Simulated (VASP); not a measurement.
Given:

```xyz
80
Lattice="9.1758 -4.8066 0.0004 9.1758 4.8066 0.0004 6.6576 0.0000 7.9357" Properties=species:S:1:pos:R:3 pbc="T T T"
Ti    10.6661     0.0009     3.3606
Al     4.4016     0.0000     1.3968
Al     1.8507     0.0000     0.5873
Al     8.1180     0.0430     2.5439
Al    13.9828     0.0000     7.3488
Al     7.7305     0.0000     5.3647
Al     5.1795     0.0000     4.5552
Al    11.4318     0.0000     6.5393
Al    15.2419     2.4033     3.3812
Al     8.9896     2.4033     1.3970
Al     6.4386     2.4033     0.5875
Al    12.6909     2.4033     2.5716
Al    18.5707     2.4033     7.3490
Al    12.3184     2.4033     5.3649
Al     9.8060     2.3644     4.5757
Al    16.0198     2.4033     6.5395
Al    15.2419    -2.4033     3.3812
Al     8.9896    -2.4033     1.3970
Al     6.4386    -2.4033     0.5875
Al    12.6909    -2.4033     2.5716
Al    18.5707    -2.4033     7.3490
Al    12.3184    -2.4033     5.3649
Al     9.7564    -2.3677     4.5160
Al    16.0198    -2.4033     6.5395
Al    19.8298     0.0000     3.3814
Al    13.5775     0.0000     1.3972
Al    11.0257    -0.0496     0.6178
Al    17.2789     0.0000     2.5718
Al    23.1586     0.0000     7.3492
Al    16.9063     0.0000     5.3651
Al    14.3554     0.0000     4.5556
Al    20.6077     0.0000     6.5397
O      4.7906    -0.9325     2.9760
O      5.1759     1.6679     1.7619
O      7.7141     0.9325     0.9923
O      6.8403     0.7354     3.7458
O      7.3288    -1.6679     2.2064
O      5.6644    -0.7354     0.2224
O      8.1194    -0.9325     6.9438
O      8.5047     1.6679     5.7297
O     11.0912     0.9497     4.9726
O     10.1691     0.7354     7.7137
O     10.6576    -1.6679     6.1742
O      9.0391    -0.6968     4.1948
O      9.3652     1.4282     2.9800
O      9.7638     4.0712     1.7621
O     12.3020     3.3358     0.9925
O     11.4282     3.1387     3.7460
O     11.9076     0.7832     2.1907
O     10.2523     1.6679     0.2227
O     12.7073     1.4708     6.9440
O     13.0926     4.0712     5.7299
O     15.6308     3.3358     4.9603
O     14.7570     3.1387     7.7139
O     15.2456     0.7354     6.1744
O     13.5811     1.6679     4.1905
O      9.3785    -3.3358     2.9762
O      9.7970    -0.7507     1.7370
O     12.3020    -1.4708     0.9925
O     11.4312    -1.6434     3.7130
O     11.9167    -4.0712     2.2066
O     10.2523    -3.1387     0.2227
O     12.7073    -3.3358     6.9440
O     13.0926    -0.7354     5.7299
O     15.6308    -1.4708     4.9603
O     14.7570    -1.6679     7.7139
O     15.2456    -4.0712     6.1744
O     13.5811    -3.1387     4.1905
O     13.9664    -0.9325     2.9764
O     14.3517     1.6679     1.7623
O     16.8899     0.9325     0.9927
O     16.0161     0.7354     3.7462
O     16.5047    -1.6679     2.2068
O     14.8402    -0.7354     0.2229
O     17.2952    -0.9325     6.9443
O     17.6805     1.6679     5.7302
O     20.2188     0.9325     4.9605
O     19.3449     0.7354     7.7141
O     19.8335    -1.6679     6.1746
O     18.1691    -0.7354     4.1907
```
Cell charge +2.

Level of theory: PBE GGA, VASP's PBE PAW potentials (set 64) (plane waves; VASP 6.6.1). Run with PREC = Normal, LREAL = Auto, ISYM = 0, NELECT = 383.0, EDIFF = 1E-5, 400 eV cut-off, 1×1×1 Γ-centred mesh, Gaussian smearing of 0.050 eV, potentials Ti Al O. Starting moments (MAGMOM): 80*0.0125. The cell's moment is fixed (NUPDOWN = 1).

The cell is charged, with a uniform compensating background. The supercell is sampled at Γ alone, which is coarse: total energies, pressure and levels can be off, energies of defects by several tenths of an eV.

The ions are relaxed. Give the cell that the relaxation ends in.

```xyz
80
Lattice="9.1758 -4.8066 0.0004 9.1758 4.8066 0.0004 6.6576 0.0000 7.9357" Properties=species:S:1:pos:R:3 pbc="T T T"
Ti    10.6900     0.0009     3.3898
Al     4.4084     0.0013     1.3969
Al     1.8468     0.0005     0.5850
Al     8.0572     0.0007     2.5562
Al    14.0007    -0.0009     7.3473
Al     7.7216     0.0044     5.3753
Al     5.1798     0.0063     4.5518
Al    11.4501    -0.0212     6.5790
Al    15.2565     2.3997     3.3886
Al     8.9880     2.4139     1.3841
Al     6.4394     2.4001     0.5825
Al    12.7189     2.4456     2.5807
Al    18.5770     2.4080     7.3569
Al    12.3449     2.4282     5.3830
Al     9.7435     2.4525     4.5661
Al    16.0155     2.4003     6.5360
Al    15.2563    -2.3965     3.3861
Al     8.9862    -2.4164     1.3899
Al     6.4369    -2.4036     0.5911
Al    12.7291    -2.4206     2.5437
Al    18.5797    -2.4117     7.3495
Al    12.3428    -2.4243     5.3877
Al     9.7388    -2.4434     4.5784
Al    16.0169    -2.4010     6.5339
Al    19.8406     0.0055     3.3757
Al    13.6142    -0.0014     1.3793
Al    11.0236    -0.0067     0.5293
Al    17.2736     0.0018     2.5717
Al    23.1702     0.0006     7.3516
Al    16.8957     0.0003     5.3595
Al    14.3491     0.0007     4.5522
Al    20.6048     0.0003     6.5368
O      4.7948    -0.9211     2.9753
O      5.1819     1.6642     1.7532
O      7.7121     0.9318     0.9898
O      6.8381     0.7382     3.7434
O      7.3259    -1.6673     2.2057
O      5.6661    -0.7394     0.2301
O      8.1256    -0.9257     6.9436
O      8.5134     1.6615     5.7205
O     11.0422     0.9331     4.9996
O     10.1775     0.7358     7.7100
O     10.6559    -1.6676     6.1663
O      8.9637    -0.7693     4.1896
O      9.3463     1.4983     2.9895
O      9.7708     4.0682     1.7578
O     12.3079     3.3330     0.9949
O     11.4251     3.1362     3.7464
O     11.9344     0.7711     2.1891
O     10.2541     1.6634     0.2322
O     12.7132     1.4735     6.9417
O     13.0993     4.0820     5.7240
O     15.6304     3.3323     4.9621
O     14.7631     3.1414     7.7058
O     15.2431     0.7366     6.1759
O     13.5715     1.6689     4.1957
O      9.3840    -3.3231     2.9751
O      9.7490    -0.7261     1.7177
O     12.2979    -1.4651     0.9909
O     11.4445    -1.7021     3.7287
O     11.9222    -4.0662     2.2086
O     10.2566    -3.1406     0.2283
O     12.7080    -3.3346     6.9552
O     13.0868    -0.7431     5.7211
O     15.6298    -1.4739     4.9572
O     14.7594    -1.6682     7.7073
O     15.2475    -4.0648     6.1804
O     13.5846    -3.1368     4.1929
O     13.9596    -0.9230     2.9679
O     14.3567     1.6663     1.7615
O     16.8931     0.9249     0.9943
O     16.0155     0.7384     3.7415
O     16.5042    -1.6623     2.2072
O     14.8462    -0.7450     0.2172
O     17.2967    -0.9372     6.9245
O     17.6726     1.6566     5.7388
O     20.2200     0.9305     4.9613
O     19.3474     0.7356     7.7090
O     19.8355    -1.6648     6.1749
O     18.1643    -0.7177     4.1918
```
Cell charge +2. The cell ends with 1.00 μB, on the first 30 sites 0.00 0.00 0.00 0.00 0.00 0.00 0.00 0.00 0.00 0.00 0.00 0.00 0.00 0.00 0.00 0.00 0.00 0.00 0.00 0.00 0.00 0.00 0.00 0.00 0.00 0.00 0.00 0.00 0.00 0.00 μB.

How much energy does the relaxation gain?

The energy (σ→0) changes by -9.4 meV/atom, in 14 ionic steps.

The cell is a supercell with a defect, built from Al2O3 (corundum): Ti_Al, charge +2. Titanium is already Ti4+ at charge +1. The second missing electron leaves a hole spread thinly over the oxygens, about 0.02 μB on each, so this is not a localised charge state of the defect. PBE tends to spread such holes too far.
